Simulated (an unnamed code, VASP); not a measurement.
## TiS2: VASP beside the unnamed code

Wanted: the spread between two codes on one cell, functional and k mesh. Of the first pair: The structure shown is the start of the unnamed-code relaxation below; VASP solves that cell, so the two are compared at the walk's first step.

Program: the unnamed code. Level of theory: plane waves, with VASP 6.6.1 beside it; PBE. Results are calculated unless marked as measured.

## Step 1: Starting point

The cell holds 3 atoms: 1 Ti and 2 S. Cell: a = 3.105 Å, b = 3.105 Å, c = 30.002 Å, α = 90.0°, β = 90.0°, γ = 120.0°. Vacuum lies along c. The height across the vacuum is the one that the program set for its solve, not the one typed.

## Step 2: unnamed code: relaxation, PBE

The unnamed code runs on its default PAW (the set named soft_2) files.

The two programs are compared at the cell with which this relaxation starts, whose forces are those of its first step.

input.yaml reads:

```yaml
crystal:
  lattice:
    - [3.1047, 0.0, 0.0]
    - [-1.55235, 2.6887490711, 0.0]
    - [0.0, 0.0, 18.7908364338]
  atoms:
    - { symbol: Ti, position: [0.0, 0.0, 0.5] }
    - { symbol: S, position: [0.3333333333, 0.6666666667, 0.5825101176] }
    - { symbol: S, position: [0.3333333333, 0.6666666667, 0.4174898824] }
  periodic: [true, true, false]
kpoints:
  mp_grid: { grid: [9, 9, 1] }
hamiltonian:
  xc: pbe
scf:
  occupations: { method: fermi_dirac, width: 0.02 }
relax:
  f_tol: 0.01
  max_steps: 80
  cell: {}
```

On the command line:

```sh
$ dft run input.yaml --threads 4 --pin off --max-ram 14745MiB --backend cpu --events-out ev --progress --plain --runs-dir out
```

Numbers of over 12 decimals in the logs are rounded to 6 here.

What it wrote:

```text
Warning: crystal.periodic: the lattice vector that does not repeat stood 0.000° off the slab's normal, 18.791 Å along it as the deck builds it. The run solves the slab on a vector along the normal, 30.002 Å long, with every atom where it was (on the deck's vector they left 15.69 Å outside them, and the widest stretch free of ions among them is 1.55 Å). A fractional position that the run reports is one of the run's ce [...]
crystal.periodic: the lattice vector that does not repeat stood 0.000° off the slab's normal, 18.791 Å along it as the deck builds it. The run solves the slab on a vector along the normal, 30.002 Å long, with every atom where it was (on the deck's vector they left 15.69 Å outside them, and the widest stretch free of ions among them is 1.55 Å). A fractional position that the run reports is one of the run's cell, which [...]
Engine: dft, aarch64-unknown-linux-gnu
Pseudopotentials: kind: paw
Pseudopotential: Ti, paw, valence charge 12, recommended cutoff 420 eV (normal), Ti.paw
Pseudopotential: S, paw, valence charge 6, recommended cutoff 420 eV (normal), S.paw
Functional definition: PBE
  parameter kappa = 0.804
  parameter beta = 0.066725
  exchange = pbe_x(kappa = kappa, mu = beta*pi^2/3)
  correlation = pbe_c(beta = beta)
Crystal: 3 atoms, lattice volume = 250.447 Å³
Basis set: ecut = 420 eV, 4853 PW (Γ), exchange–correlation on 48×48×432 points (8 copies of the dense FFT grid, shifted against one another)
Bands: 16, of which v1, the nominal top of the filled ones, is band 12 counted from 1 (11 counted from 0)
Symmetry: 12 space group operations
Space group: P-6m2 (ITA 187), of the structure as read, at distance tolerance 6.3e-5 Å
k-points: 12 of 81 (time reversal used)
Non-local potential: Ti, projectors of the file, l = 0: 3, l = 1: 2, l = 2: 3, l = 3: 1
Non-local potential: S, projectors of the file, l = 0: 2, l = 1: 2, l = 2: 2
PAW form: soft (Blöchl's): semilocal exchange-correlation on the pseudo side does not see the compensation charge
PAW one-centre angular grid: Ti, 590 points (default); XC on 64 Gauss nodes
PAW one-centre angular grid: S, 110 points (default); XC on 64 Gauss nodes
Initial density: superposition of atomic densities (neutral atoms: chi_scale 0, normalization atom), corrected by the library's trained network
Initial wavefunctions: pseudopotential atomic-orbital guess
Functional: x = pbe(κ = 0.804, μ = 0.219515), c = pbe(β = 0.066725)
SCF iter   1: F=—  HF=-4306.841025 eV  |F-HF|=—  |Δ(HF+E_count)|=         —  Δρ=4.66e-3  dr2=1.41e-1  ethr=1.77e-3  ⟨swp⟩=14.4  Hψ=1913  notcnv=0
preconditioner: auto → none  [insulator: Δε(μ)=0.373 eV  Ē_g=7.642 eV  σ=0.020 eV  W_gap=1.00  n_scr=16 (ndim 8)  ℏωp=9.4 eV  f_vac=0.765  D(μ)=0.00/eV (n_scr^D=0)  ε∞_Penn≈2.5]
[...]
SCF iter   4: F=—  HF=-4307.188211 eV  |F-HF|=—  |Δ(HF+E_count)|=   3.66e-3  Δρ=7.39e-4  dr2=1.02e-3  ethr=1.34e-4  ⟨swp⟩=2.9  Hψ=363  notcnv=0
SCF iter   5: F=—  HF=-4307.188479 eV  |F-HF|=—  |Δ(HF+E_count)|=   2.68e-4  Δρ=3.18e-4  dr2=3.48e-4  ethr=4.24e-6  ⟨swp⟩=3.5  Hψ=495  notcnv=0
SCF iter   6: F=—  HF=-4307.188438 eV  |F-HF|=—  |Δ(HF+E_count)|=   4.04e-5  Δρ=1.10e-4  dr2=3.12e-5  ethr=1.45e-6  ⟨swp⟩=2.3  Hψ=256  notcnv=0
SCF iter   7: F=—  HF=-4307.188482 eV  |F-HF|=—  |Δ(HF+E_count)|=   4.33e-5  Δρ=2.40e-5  dr2=1.55e-6  ethr=1.30e-7  ⟨swp⟩=2.9  Hψ=361  notcnv=0
SCF iter   8: F=-4307.188481 eV  HF=-4307.188481 eV  |F-HF|=1.43e-7  |Δ(HF+E_count)|=   3.21e-7  Δρ=8.40e-6  dr2=1.33e-7  ethr=1.25e-9  ⟨swp⟩=7.5  Hψ=944  notcnv=0
SCF 2 converged in 8 iterations: F = -4307.188481 eV  dr2 = 1.33e-7
relax step   2: F+E_penalty+E_count = -4307.18848105 eV  Δ(F+E_penalty+E_count) = -3.598e-1 eV  max|allowed force component| = 5.397e-1 eV/Å  Δτ_max = 0.0542 Å  P = +4.201 N/m  Ω = 275.517 Å³  energy of the carried Pulay correction = -3.618e-4 eV  fix = [c, alpha, beta]  reactions: c +0.000 N/m  (8 SCF iters, dr2 threshold 3.00e-7 eV, accepted)
[...]
relax step   3: F+E_penalty+E_count = -4307.24971817 eV  Δ(F+E_penalty+E_count) = -6.124e-2 eV  max|allowed force component| = 2.689e-1 eV/Å  Δτ_max = 0.0326 Å  P = +0.133 N/m  Ω = 287.848 Å³  energy of the carried Pulay correction = -5.274e-4 eV  fix = [c, alpha, beta]  reactions: c +0.000 N/m  (8 SCF iters, dr2 threshold 3.00e-7 eV, accepted)
[...]
relax step   4: F+E_penalty+E_count = -4307.25556782 eV  Δ(F+E_penalty+E_count) = -5.850e-3 eV  max|allowed force component| = 1.303e-3 eV/Å  Δτ_max = 0.0208 Å  P = -0.028 N/m  Ω = 290.205 Å³  energy of the carried Pulay correction = -5.582e-4 eV  fix = [c, alpha, beta]  reactions: c +0.000 N/m  (7 SCF iters, dr2 threshold 3.00e-7 eV, accepted)
[...]
relax step   5: F+E_penalty+E_count = -4307.25776322 eV  Δ(F+E_penalty+E_count) = -2.195e-3 eV  max|allowed force component| = 1.058e-3 eV/Å  Δτ_max = 0.0000 Å  P = +0.049 N/m  Ω = 290.205 Å³  fix = [c, alpha, beta]  reactions: c +0.000 N/m  stress off target by 4.86e-2 N/m on what of the cell is left free  SCF on the basis re-selected at this cell (its energy is not comparable with the rows above)  (8 SCF iters)
basis re-selected at this cell: Δ(F+E_penalty+E_count) = -2.195e-3 eV, ΔP = +0.077 N/m vs the last step (what re-selecting the basis moved, of the pressure what is left beyond the Pulay correction that the steps carried, after the strain that the cell walked since its last selection, with what the two solves' SCF thresholds leave and, on support functions, any second-order correction that the steps lacked; it is no m [...]
SCF converged after 8 iterations
Free energy (F): -4307.257763 eV
Harris-Foulkes:  -4307.257763 eV  (|F-HF|=1.94e-9)
Internal energy: -4307.257763 eV  (E = F + TS)
E sigma→0 (E₀):  -4307.257763 eV
Fermi energy:    -6.394592 eV
--- Per-component energies (eV) ---
  E_band       = -542.276190
  E_kinetic    = 485.246132
  E_local      = -34286.880499  (includes V_loc(G=0)·N_el)
  E_nonlocal   = 63.420171
  E_hartree    = 16836.136950
  E_xc         = -292.076605
  E_vxc        = -297.262225  (∫ρ·V_xc dr)
  E_paw        = -2247.140290  (= ΣΔE_a)
  E_vpaw       = -179.073822  (= ΣTr[D̂ρ^β])
  E_aug_tail   = 0.000131  (compensation charges beyond the density's cutoff)
  E_ewald      = 15134.036248
  E_smearing   = -0.000000  (= −TS)
  E_closure    = 0.000000  (closes the sum)
  Σ components = -4307.257763   (vs F -4307.257763, Δ=0.00e0)
--- Forces (eV/Å), atoms counted from 1 ---
  atom   1  Ti     0.00000000    -0.00000000     0.00000000
  atom   2  S      0.00000000    -0.00000000    -0.00105845
  atom   3  S      0.00000000    -0.00000000     0.00105845
  max |Σ_I F_I| component: 1.67e-16 eV/Å
--- 2D stress c σ (N/m, compression-positive) ---
        0.048585       0.000000       0.000000
        0.000000       0.048585       0.000000
        0.000000       0.000000       0.000000
  P = ½ c Tr σ = 0.0486 N/m
--- Relaxed structure (4 steps of the walk, 4 accepted, 1 SCFs on fresh bases) ---
  F+E_penalty+E_count = -4307.25776322 eV   max|allowed force component| = 1.058e-3 eV/Å   (the final SCF, on the basis selected at the relaxed cell)
  cell:  # Å, volume = 290.2048 Å³
    - [3.342057, 0.0, 0.0]
    - [-1.671028, 2.894306, 0.0]
    - [0.0, 0.0, 30.001736]
  atoms:
    - { symbol: Ti, position: [4.111937129797074e-18, 3.289549702545188e-17, 0.313162] }
    - { symbol: S, position: [0.333333, 0.666667, 0.363428] }
    - { symbol: S, position: [0.333333, 0.666667, 0.262897] }
```

It took 7.6 s on 4 threads of Arm Neoverse V1, shared host; peak memory 0.51 GiB.

## Step 3: VASP: single point, PBE, start cell, pair 1

The same cell, functional, mesh and smearing now go to VASP, with its own data sets.

Lines of VASP's logs that name or quote its potential files are left out.

INCAR reads:

```
SYSTEM = TiS2
PREC = Accurate
ENCUT = 400
EDIFF = 1E-06
NELM = 120
ISMEAR = -1
SIGMA = 0.02
LREAL = .FALSE.
ALGO = Normal
GGA = PE
NBANDS = 18
LASPH = .TRUE.
LORBIT = 11
LWAVE = .FALSE.
LCHARG = .FALSE.
ISIF = 2
LDIPOL = .TRUE.
IDIPOL = 3
DIPOL = 0.5 0.5 0.313
LVHAR = .TRUE.
GGA_COMPAT = .FALSE.
EFERMI = MIDGAP
NELMDL = -8
```

POSCAR reads:

```
TiS2
1.0
    3.1047000000      0.0000000000      0.0000000000
   -1.5523500000      2.6887490000      0.0000000000
    0.0000000000      0.0000000000     30.0017360000
Ti S
1 2
Direct
    0.0000000000      0.0000000000      0.3131624783
    0.3333332713      0.6666665427      0.3648406212
    0.3333332713      0.6666665427      0.2614843354
```

KPOINTS reads:

```
Automatic mesh
0
Gamma
9 9 1
0 0 0
```

Potentials, in the order of the species: Ti_sv and S (PBE family, release 64).

On the command line:

```sh
$ mpirun -np 1 vasp_std
```

What it wrote:

```text
[banner, memory and clock lines left out]
running    1 mpi-ranks, on    1 nodes
 distrk:  each k-point on    1 cores,    1 groups
 distr:  one band on    1 cores,    1 groups

 POSCAR found type information on POSCAR TiS
 POSCAR found :  2 types and       3 ions
 LDA part: xc-table for (Slater+PW92), standard interpolation
 POSCAR, INCAR and KPOINTS ok, starting setup
 FFT: planning ... GRIDC
 FFT: planning ... GRID_SOFT
 FFT: planning ... GRID
 WAVECAR not read
 entering main loop
       N       E                     dE             d eps       ncg     rms          rms(c)
DAV:   1     0.169475128512E+03    0.16948E+03   -0.10339E+04   528   0.867E+02
DAV:   2     0.192404750779E+01   -0.16755E+03   -0.16405E+03   594   0.242E+02
DAV:   3    -0.208442093664E+02   -0.22768E+02   -0.22701E+02   728   0.845E+01
DAV:   4    -0.219432845603E+02   -0.10991E+01   -0.10975E+01   576   0.171E+01
DAV:   5    -0.220137326841E+02   -0.70448E-01   -0.70432E-01   670   0.356E+00
DAV:   6    -0.220144600314E+02   -0.72735E-03   -0.72731E-03   614   0.445E-01
DAV:   7    -0.220144844139E+02   -0.24383E-04   -0.24382E-04   670   0.674E-02
DAV:   8    -0.220144847176E+02   -0.30366E-06   -0.30365E-06   612   0.788E-03    0.165E+01
DAV:   9    -0.203140782446E+02    0.17004E+01   -0.25354E+01   590   0.445E+01    0.118E+01
DAV:  10    -0.196580397012E+02    0.65604E+00   -0.19979E+01   568   0.357E+01    0.710E+00
DAV:  11    -0.190959322902E+02    0.56211E+00   -0.32664E+00   560   0.161E+01    0.179E+00
DAV:  12    -0.191040191955E+02   -0.80869E-02   -0.11309E-01   524   0.250E+00    0.109E+00
DAV:  13    -0.190897017563E+02    0.14317E-01   -0.50269E-02   624   0.188E+00    0.412E-01
DAV:  14    -0.190882630124E+02    0.14387E-02   -0.38170E-03   546   0.452E-01    0.198E-01
[...]
DAV:  21    -0.190884983433E+02   -0.19918E-04   -0.17895E-06   476   0.970E-03    0.899E-03
DAV:  22    -0.190885381743E+02   -0.39831E-04   -0.30077E-06   452   0.901E-03    0.290E-03
DAV:  23    -0.190885579228E+02   -0.19749E-04   -0.13561E-06   416   0.839E-03    0.400E-03
DAV:  24    -0.190885661403E+02   -0.82175E-05   -0.83594E-07   418   0.753E-03    0.210E-03
DAV:  25    -0.190885726926E+02   -0.65523E-05   -0.30295E-07   402   0.212E-03    0.721E-04
DAV:  26    -0.190885759562E+02   -0.32635E-05   -0.77815E-08   362   0.131E-03    0.592E-04
DAV:  27    -0.190885776401E+02   -0.16839E-05   -0.54542E-08   342   0.162E-03    0.120E-03
DAV:  28    -0.190885782972E+02   -0.65710E-06   -0.12817E-08   260   0.722E-04
   1 F= -.19088578E+02 E0= -.19088570E+02  d E =-.170881E-04
```

(Part 1 of 2 ends here.)

[Lines on the potential files, build, host, timing and source positions are cut from VASP's logs without a mark.]

[Logs are printed without paths, hosts, clocks, repeated set-up lines and the standing remarks that a program may print on its own settings, such as how far it seeks lower states.]

[Hosts, paths, dates, database ids (printed as entryN), source tags and the programs' standing remarks are cut or masked in the printed files.]

[VASP runs that did not converge can be left out without a line of their own.]
